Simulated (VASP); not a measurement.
# RbZn4As3 (P1) in VASP: single point with PBE

Aim: the single point of RbZn4As3 with PBE.

Everything below comes from runs of VASP 6.6.1. Logs are shortened: lines on timing, memory, paths and dates and some standing lists are left out, and cuts for length are marked.

**1. The cell of the first run**

The typed cell holds 8 atoms: a = 4.201 Å, b = 4.189 Å, c = 10.512 Å, α = 89.15°, β = 90.18°, γ = 90.47°.

**2. Single point, PBE**

The input, INCAR:

```
SYSTEM = RbZn4As3
  ALGO = Normal
  EDIFF = 1E-6
  ENCUT = 520
  GGA = PE
  ISIF = 2
  ISMEAR = -1
  LASPH = .TRUE.
  LCHARG = .TRUE.
  LELF = .TRUE.
  LREAL = .FALSE.
  LVHAR = .TRUE.
  LWAVE = .FALSE.
  NBANDS = 46
  NELM = 100
  PREC = Accurate
  SIGMA = 0.1
```

The input, KPOINTS:

```
k-points
0
G
  4 4 2
  0 0 0
```

The input, POSCAR:

```
RbZn4As3
1.0
    4.2004714300     -0.0171041300     -0.0063944900
   -0.0171041300      4.1889633600      0.0312265300
   -0.0158625800      0.0774566400     10.5121309700
Rb Zn As
1 4 3
Direct
    0.8060535647      0.0281291854      0.4926590945
    1.0630357203      0.4544481105      0.1574922096
    0.5313901281      0.9619804879      0.1514389100
    0.0487242967      0.4867055797      0.8415617600
    0.5272283974      0.9478795643      0.8332922594
    0.5266163067      0.5093531297      0.2924309182
    0.5045681310      0.5000501618      0.7036116317
    1.0010617404      1.0122556641      0.9858729003
```

Potentials or basis: VASP PAW PBE potentials, release 64 (Rb_sv, Zn, As).

On the command line:

```console
$ cat potpaw_PBE.64/Rb_sv/POTCAR potpaw_PBE.64/Zn/POTCAR potpaw_PBE.64/As/POTCAR > POTCAR
$ mpirun -np 1 vasp_std > vasp.out
```

OUTCAR:

```text
SYSTEM = RbZn4As3
   EDIFF = 1E-6
   ENCUT = 520
   GGA = PE
   ISIF = 2
   ISMEAR = -1
   LASPH = .TRUE.
   LREAL = .FALSE.
   NELM = 100
   PREC = Accurate

 ion  position               nearest neighbor table
   1  0.806  0.028  0.493-   6 3.13   6 3.26   7 3.26   7 3.35   3 3.78   5 3.78   2 4.07   7 4.17
                             6 4.18   4 4.28   7 4.28   6 4.31   4 4.41
   2  0.063  0.454  0.157-   6 2.42   8 2.62   6 2.68   3 2.86   3 2.88   8 2.94   3 3.03   1 4.07

   3  0.531  0.962  0.151-   6 2.39   8 2.64   6 2.75   8 2.83   2 2.86   2 2.88   2 3.03   1 3.78

   4  0.049  0.487  0.842-   7 2.41   8 2.49   8 2.70   7 2.70   5 2.78   5 2.93   5 3.04   1 4.28
                             1 4.41
   5  0.527  0.948  0.833-   7 2.34   8 2.57   7 2.67   8 2.75   4 2.78   4 2.93   4 3.04   1 3.78

   6  0.527  0.509  0.292-   3 2.39   2 2.42   2 2.68   3 2.75   1 3.13   1 3.26   1 4.18   1 4.31

   7  0.505  0.500  0.704-   5 2.34   4 2.41   5 2.67   4 2.70   1 3.26   1 3.35   1 4.17   1 4.28

   8  0.001  0.012  0.986-   4 2.49   5 2.57   2 2.62   3 2.64   4 2.70   5 2.75   3 2.83   2 2.94

  LATTYP: Found a triclinic cell.
 ALAT       =     4.1891146653
 B/A-ratio  =     2.6875609754
 C/A-ratio  =     1.0027204926
 COS(alpha) =     0.0001801341
 COS(beta)  =     0.0081660723
 COS(gamma) =     0.3582392022

  Lattice vectors:

 A1 = (  -0.0171041300,   4.1889633600,   0.0312265300)
 A2 = (  -0.0012415500,   4.1115067200, -10.4809044400)
 A3 = (  -4.2004714300,   0.0171041300,   0.0063944900)

Analysis of symmetry for initial positions (statically):
=====================================================================
 Subroutine PRICEL returns:
 Original cell was already a primitive cell.

 Routine SETGRP: Setting up the symmetry group for a
 triclinic supercell.

 Subroutine GETGRP returns: Found  1 space group operations
 (whereof  1 operations were pure point group operations)
 out of a pool of  2 trial point group operations.

The static configuration has the point symmetry C_1 .

Analysis of symmetry for dynamics (positions and initial velocities):
=====================================================================
 Subroutine PRICEL returns:
 Original cell was already a primitive cell.

[... 113 lines left out ...]
   NELM   =    100;   NELMIN=  2; NELMDL= -5     # of ELM steps
   EDIFF  = 0.1E-05   stopping-criterion for ELM
   LREAL  =      F    real-space projection
   EDIFFG = 0.1E-04   stopping-criterion for IOM
   NSW    =      0    number of steps for IOM
   IBRION =     -1    ionic relax: 0-MD 1-quasi-New 2-CG
   NFREE  =      0    steps in history (QN), initial steepest desc. (CG)
   ISIF   =      2    stress and relaxation
   ISYM   =      2    0-nonsym 1-usesym 2-fastsym
   POTIM  = 0.5000    time-step for ionic-motion
   TEBEG  =    0.0;   TEEND  =   0.0 temperature during run
   PSTRESS=    0.0 pullay stress
   NELECT =      72.0000    total number of electrons
   NUPDOWN=      -1.0000    fix difference up-down
   EMIN   =  10.00;   EMAX   =-10.00  energy-range for DOS
   EFERMI =   0.00;   METHOD = LEGACY
   ISMEAR =    -1;   SIGMA  =   0.10  broadening in eV -4-tet -1-fermi 0-gaus
   EFERMI_NEDOS =   21; number of points for ismear=-14 and -15
   IALGO  =     38    algorithm
   IMIX   =      4    mixing-type and parameters
     AMIX     =   0.40;   BMIX     =  1.00
     AMIX_MAG =   1.60;   BMIX_MAG =  1.00
  volume/ion in A,a.u.               =      23.12       156.02
  Fermi-wavevector in a.u.,A,eV,Ry     =   1.195358  2.258899 19.441093  1.428880
  Thomas-Fermi vector in A             =   2.331325
   LORBIT       =      0    0 simple, 1 ext, 2 COOP (PROOUT), +10 PAW based schemes
   GGA     = PE    functional components
   LHFCALC =     F    Hartree Fock is set to
   AEXX    =    0.0000 exact exchange contribution
   IVDW    =     0    specifies the selected vdW correction
   LEPSILON=     F    determine dielectric tensor
   LRPA    =     F    only Hartree local field effects (RPA)
 non-spin polarized calculation
  energy-cutoff  :      520.00
  volume of cell :      184.95
 maximum number of plane-waves:      5014
   NGX = 15   NGY = 15   NGZ = 39

 number of electron      72.0000003 magnetization

 Free energy of the ion-electron system (eV)
  ---------------------------------------------------
  ext. energy  EPLUGINS =         0.00000000
  ---------------------------------------------------
  free energy    TOTEN  =       -20.81928498 eV

  energy without entropy =      -20.79475221  energy(sigma->0) =      -20.80701860

 E-fermi :   2.7180     XC(G=0):  -9.3273

 val. band max:        2.5650838408   @ k =  -0.0000  -0.0000   0.5000
 cond. band min:       2.7800457744   @ k =   0.0000   0.0000   0.0000
 fundamental gap:      0.2149619336
 Fermi energy:         2.7179762708

 k-point     1 :       0.0000    0.0000    0.0000
  band No.  band energies     occupation
      1     -24.8246      2.00000
      2      -9.6394      2.00000
      3      -9.5294      2.00000
      4      -8.9320      2.00000
      5      -8.8506      2.00000
      6      -8.2332      2.00000
[... 969 lines left out ...]
     45       8.6425      0.00000
     46       9.3171      0.00000

------------------------ aborting loop because EDIFF is reached ----------------------------------------

  FORCE on cell =-STRESS in cart. coord.  units (eV):
  Direction    XX          YY          ZZ          XY          YZ          ZX
  --------------------------------------------------------------------------------------
  -------------------------------------------------------------------------------------
  Total        1.7335808      4.1511067      2.2244803      0.1677902     -0.2501578      0.1129746
  in kB       15.0172820     35.9592938     19.2697387      1.4534956     -2.1670119      0.9786512
  external PRESSURE =      23.4154382 kB  Pullay stress =       0.0000000 kB

 VOLUME and BASIS-vectors are now :
 -----------------------------------------------------------------------------
  energy-cutoff  :      520.00
  volume of cell :      184.95
      direct lattice vectors                 reciprocal lattice vectors
     4.200471430 -0.017104130 -0.006394490     0.238073000  0.000969461  0.000352104
    -0.017104130  4.188963360  0.031226530     0.000969461  0.238739607 -0.001757645
    -0.015862580  0.077456640 10.512130970     0.000141939 -0.000708592  0.095133626

 POSITION                                       TOTAL-FORCE (eV/Angst)
 -----------------------------------------------------------------------------------
      3.37751      0.14221      5.17462         0.684595     -0.187048      0.281962
      0.25451      1.91479      1.66937        -0.700340      0.027183     -0.108327
      2.21323      4.03234      1.61859         0.079623      0.678560     -0.340139
      0.18299      2.10314      8.86149        -0.663656      0.012149     -0.079507
      2.18518      4.02616      8.78591        -0.005674      1.112636      0.301190
      2.19869      2.14731      3.08661         0.171053     -0.560789     -0.629598
      2.09971      2.14056      7.40885         0.340887     -0.877805     -0.176968
     -0.01139      0.12768     10.36400         0.093511     -0.204886      0.751387
 -----------------------------------------------------------------------------------
    total drift:                                0.000255      0.000225     -0.001674

  FREE ENERGIE OF THE ION-ELECTRON SYSTEM (eV)
  ---------------------------------------------------
  free  energy   TOTEN  =       -20.8192849847 eV

  energy  without entropy=      -20.7947522099  energy(sigma->0) =      -20.80701860
```

stdout:

```text
POSCAR found type information on POSCAR RbZnAs
 POSCAR found :  3 types and       8 ions
 scaLAPACK will be used
 LDA part: xc-table for (Slater+PW92), standard interpolation
 POSCAR, INCAR and KPOINTS ok, starting setup
 FFT: planning ... GRIDC
 FFT: planning ... GRID_SOFT
 FFT: planning ... GRID
 WAVECAR not read
 entering main loop
```

It took 3 min on 1 thread of AMD EPYC 7R43 (Zen 3), shared host; peak memory 0.34 GiB.

What came out:

```yaml
Free_energy: -20.8193 eV
Pressure: 2.3 GPa
Largest_force: 1.153 eV/Å
Band_gap_on_the_k_mesh: 0.21 eV, indirect (the least direct gap lies 4.3 meV higher)
```

Forces on the atoms (eV/Å):
```
Rb   0.685 -0.187  0.282
Zn  -0.700  0.027 -0.108
Zn   0.080  0.679 -0.340
Zn  -0.664  0.012 -0.080
Zn  -0.006  1.113  0.301
As   0.171 -0.561 -0.630
As   0.341 -0.878 -0.177
As   0.094 -0.205  0.751
```

Stress tensor (GPa, compression positive):
```
 1.50  0.15  0.10
 0.15  3.60 -0.22
 0.10 -0.22  1.93
```

Levels at points of the mesh, in eV from the valence-band top:
```tsv
k point	band 33	band 34	band 35	band 36	band 37	band 38	band 39	band 40
(0.00, 0.00, 0.00)	-1.44	-0.33	-0.22	-0.01	0.21	0.68	1.27	1.34
(0.50, 0.00, 0.00)	-1.49	-1.19	-0.81	-0.70	0.73	1.55	2.32	2.86
(0.00, 0.50, 0.00)	-1.32	-1.19	-0.73	-0.57	0.75	1.49	2.36	2.91
(0.50, 0.50, 0.00)	-2.79	-2.74	-2.61	-1.97	0.67	1.19	1.20	2.11
(0.00, 0.00, 0.50)	-1.52	-1.04	-0.33	0.00	0.22	1.28	1.40	1.93
(0.50, 0.00, 0.50)	-1.21	-1.12	-0.77	-0.56	1.06	1.20	2.37	2.72
(0.00, 0.50, 0.50)	-1.26	-1.18	-0.64	-0.47	1.08	1.26	2.44	2.76
(0.50, 0.50, 0.50)	-2.77	-2.70	-2.43	-2.33	0.80	1.15	1.24	2.86
```

Caveat: forces of over 1 eV/Å act on the atoms, so gaps and moduli don't describe the material at rest.
